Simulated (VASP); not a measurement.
Level of theory: PBE GGA, VASP's PBE PAW potentials (set 64) (plane waves; VASP).

The input files of a VASP run:

File KPOINTS:
```
Regular mesh
0
G
9 6 1
0 0 0
```

File POSCAR:
```
TaC(110) slab
1
    3.1668175618     0.0000000000     0.0000000000
    0.0000000000     4.4785566920     0.0000000000
    0.0000000000     0.0000000000    24.5628640886
Ta C
6 6
Direct
  0.0000000000   0.0000000000   0.3459694934
  0.5000000000   0.5000000000   0.3988623171
  0.0000000000   0.0000000000   0.4665730599
  0.5000000000   0.5000000000   0.5334269401
  0.0000000000   0.0000000000   0.6011376829
  0.5000000000   0.5000000000   0.6540305066
  0.5000000000   0.0000000000   0.4025556712
  0.0000000000   0.5000000000   0.3377430838
  0.5000000000   0.0000000000   0.5320894656
  0.0000000000   0.5000000000   0.4679105344
  0.5000000000   0.0000000000   0.6622569162
  0.0000000000   0.5000000000   0.5974443288
```

INCAR:
```
SYSTEM=TaC(110) slab
PREC=Normal; ENCUT=450; LREAL=.FALSE.
LASPH=.TRUE.
EDIFF=1E-6; NELM=100; NELMIN=4
ALGO=Normal; LMAXMIX=6
ISMEAR=1; SIGMA=0.1
GGA=PE
LWAVE=.FALSE.; LCHARG=.FALSE.; LORBIT=11
LVHAR=.TRUE.
DIPOL=0.5 0.5 0.5
LDIPOL=.TRUE.; IDIPOL=3
```

POTCAR, in this order: Ta_pv C (PBE.64 set). Program: vasp_std. Read from the step before: WAVECAR.

The run wrote:

File OUTCAR:
```
 ion  position               nearest neighbor table
   1  0.000  0.000  0.346-   7 2.11   7 2.11   8 2.25   8 2.25   3 2.96   2 3.03   2 3.03   2 3.03
                             2 3.03
   2  0.500  0.500  0.399-   8 2.18   8 2.18   7 2.24   7 2.24  10 2.32  10 2.32   1 3.03   1 3.03
                             1 3.03   1 3.03   3 3.21   3 3.21   3 3.21   3 3.21   4 3.31
   3  0.000  0.000  0.467-   7 2.23   7 2.23  10 2.24  10 2.24   9 2.26   9 2.26   1 2.96   4 3.20
                             4 3.20   4 3.20   4 3.20   2 3.21   2 3.21   2 3.21   2 3.21   5 3.31
   4  0.500  0.500  0.533-  12 2.23  12 2.23   9 2.24   9 2.24  10 2.26  10 2.26   6 2.96   3 3.20
                             3 3.20   3 3.20   3 3.20   5 3.21   5 3.21   5 3.21   5 3.21   2 3.31
   5  0.000  0.000  0.601-  11 2.18  11 2.18  12 2.24  12 2.24   9 2.32   9 2.32   6 3.03   6 3.03
                             6 3.03   6 3.03   4 3.21   4 3.21   4 3.21   4 3.21   3 3.31
   6  0.500  0.500  0.654-  12 2.11  12 2.11  11 2.25  11 2.25   4 2.96   5 3.03   5 3.03   5 3.03
                             5 3.03
   7  0.500  0.000  0.403-   1 2.11   1 2.11   3 2.23   3 2.23   2 2.24   2 2.24
   8  0.000  0.500  0.338-   2 2.18   2 2.18   1 2.25   1 2.25
   9  0.500  0.000  0.532-   4 2.24   4 2.24   3 2.26   3 2.26   5 2.32   5 2.32
  10  0.000  0.500  0.468-   3 2.24   3 2.24   4 2.26   4 2.26   2 2.32   2 2.32
  11  0.500  0.000  0.662-   5 2.18   5 2.18   6 2.25   6 2.25
  12  0.000  0.500  0.597-   6 2.11   6 2.11   4 2.23   4 2.23   5 2.24   5 2.24
  LATTYP: Found a simple orthorhombic cell.
 ALAT       =     3.1668175618
 B/A-ratio  =     1.4142136718
 C/A-ratio  =     7.7563243254
 Subroutine PRICEL returns:
 Original cell was already a primitive cell.
 Subroutine GETGRP returns: Found  8 space group operations
The static configuration has the point symmetry C_2v.
 The point group associated with its full space group is D_2h.
The dynamic configuration has the point symmetry C_2v.
 Subroutine INISYM returns: Found  8 space group operations
 Subroutine IBZKPT returns following result:
 Found     20 irreducible k-points:

 Following reciprocal coordinates:
            Coordinates               Weight
  0.000000  0.000000  0.000000      1.000000
  0.111111  0.000000  0.000000      2.000000
  0.222222  0.000000  0.000000      2.000000
  0.333333  0.000000  0.000000      2.000000
  0.444444  0.000000  0.000000      2.000000
  0.000000  0.166667  0.000000      2.000000
  0.111111  0.166667  0.000000      4.000000
  0.222222  0.166667  0.000000      4.000000
  0.333333  0.166667  0.000000      4.000000
  0.444444  0.166667  0.000000      4.000000
  0.000000  0.333333  0.000000      2.000000
  0.111111  0.333333  0.000000      4.000000
  0.222222  0.333333  0.000000      4.000000
  0.333333  0.333333  0.000000      4.000000
  0.444444  0.333333  0.000000      4.000000
  0.000000  0.500000  0.000000      1.000000
  0.111111  0.500000  0.000000      2.000000
  0.222222  0.500000  0.000000      2.000000
  0.333333  0.500000  0.000000      2.000000
  0.444444  0.500000  0.000000      2.000000
   k-points           NKPTS =     20   k-points in BZ     NKDIM =     20   number of bands    NBANDS=     54
   number of dos      NEDOS =    301   number of ions     NIONS =     12
   total plane-waves  NPLWV =  49152
   dimension x,y,z NGX =    16 NGY =   24 NGZ =  128
   dimension x,y,z NGXF=    32 NGYF=   48 NGZF=  256
   ions per type =               6   6
   PREC   = normal    normal or accurate (medium, high low for compatibility)
   ISTART =      1    job   : 0-new  1-cont  2-samecut
   ICHARG =      0    charge: 1-file 2-atom 10-const
   ISPIN  =      1    spin polarized calculation?
   LNONCOLLINEAR =      F non collinear calculations
   LSORBIT =      F    spin-orbit coupling
   INIWAV =      1    electr: 0-lowe 1-rand  2-diag
   ENCUT  =  450.0 eV  33.07 Ry    5.75 a.u.   5.48  7.75 42.49*2*pi/ulx,y,z
   NELM   =    100;   NELMIN=  4; NELMDL=  0     # of ELM steps
   EDIFF  = 0.1E-05   stopping-criterion for ELM
   LREAL  =      F    real-space projection
   NLSPLINE    = F    spline interpolate recip. space projectors
   LMAXMIX     =    6 max onsite mixed and CHGCAR
   VOSKOWN=      0    Vosko Wilk Nusair interpolation
...
```

### OSZICAR
```
       N       E                     dE             d eps       ncg     rms          rms(c)
DAV:   1    -0.127618986034E+03   -0.12762E+03   -0.86604E-04  2842   0.147E-01    0.417E-02
DAV:   2    -0.127619025509E+03   -0.39475E-04   -0.34766E-03  2888   0.312E-01    0.553E-02
DAV:   3    -0.127618817046E+03    0.20846E-03   -0.96869E-04  2918   0.168E-01    0.683E-03
DAV:   4    -0.127618819777E+03   -0.27308E-05   -0.36955E-05  2538   0.189E-02    0.182E-03
DAV:   5    -0.127618820103E+03   -0.32650E-06   -0.12071E-06  1782   0.448E-03
   1 F= -.12761882E+03 E0= -.12761880E+03  d E =-.461769E-04
```

### OUTCAR
```
------------------------ aborting loop because EDIFF is reached ----------------------------------------
  FORCE on cell =-STRESS in cart. coord.  units (eV):
  Direction    XX          YY          ZZ          XY          YZ          ZX
  --------------------------------------------------------------------------------------
  Total        3.1952752    -13.3635029     -0.4002970      0.0000000      0.0000000      0.0000000
  in kB       14.6953090    -61.4597470     -1.8409956      0.0000000      0.0000000      0.0000000
  external PRESSURE =     -16.2018112 kB  Pullay stress =       0.0000000 kB
  volume of cell :      348.37
      direct lattice vectors                 reciprocal lattice vectors
     3.166817562  0.000000000  0.000000000     0.315774427  0.000000000  0.000000000
     0.000000000  4.478556692  0.000000000     0.000000000  0.223286221  0.000000000
     0.000000000  0.000000000 24.562864089     0.000000000  0.000000000  0.040711865
 POSITION                                       TOTAL-FORCE (eV/Angst)
 -----------------------------------------------------------------------------------
      0.00000      0.00000      8.49800         0.000000      0.000000     -0.007185
      1.58341      2.23928      9.79720         0.000000      0.000000      0.014124
      0.00000      0.00000     11.46037         0.000000      0.000000      0.001254
      1.58341      2.23928     13.10249         0.000000      0.000000     -0.001254
      0.00000      0.00000     14.76566         0.000000      0.000000     -0.014124
      1.58341      2.23928     16.06486         0.000000      0.000000      0.007185
      1.58341      0.00000      9.88792         0.000000      0.000000      0.021121
      0.00000      2.23928      8.29594         0.000000      0.000000      0.008987
      1.58341      0.00000     13.06964         0.000000      0.000000      0.002280
      0.00000      2.23928     11.49322         0.000000      0.000000     -0.002280
      1.58341      0.00000     16.26693         0.000000      0.000000     -0.008987
      0.00000      2.23928     14.67494         0.000000      0.000000     -0.021121
 -----------------------------------------------------------------------------------
    total drift:                               -0.000000      0.000000      0.000000
  FREE ENERGIE OF THE ION-ELECTRON SYSTEM (eV)
  ---------------------------------------------------
  free  energy   TOTEN  =      -127.6188201034 eV

  energy  without entropy=     -127.6187739266  energy(sigma->0) =     -127.61880471

 total charge

# of ion       s       p       d       tot
------------------------------------------
    1        0.311   6.197   2.449   8.957
    2        0.312   6.264   2.341   8.917
    3        0.298   6.260   2.356   8.915
    4        0.298   6.260   2.356   8.915
    5        0.312   6.264   2.341   8.917
    6        0.311   6.197   2.449   8.957
    7        0.873   1.598   0.000   2.471
    8        0.892   1.445   0.000   2.336
    9        0.863   1.551   0.000   2.414
   10        0.863   1.551   0.000   2.414
   11        0.892   1.445   0.000   2.336
   12        0.873   1.598   0.000   2.471
--------------------------------------------------
tot          7.097  46.629  14.293  68.020
```
(Selected blocks of OUTCAR.)

At this cut-off the stress carries a Pulay error, which pulls relaxed volumes low.

The cell is a thin slab with vacuum, built from TaC (rock salt): (110) face.
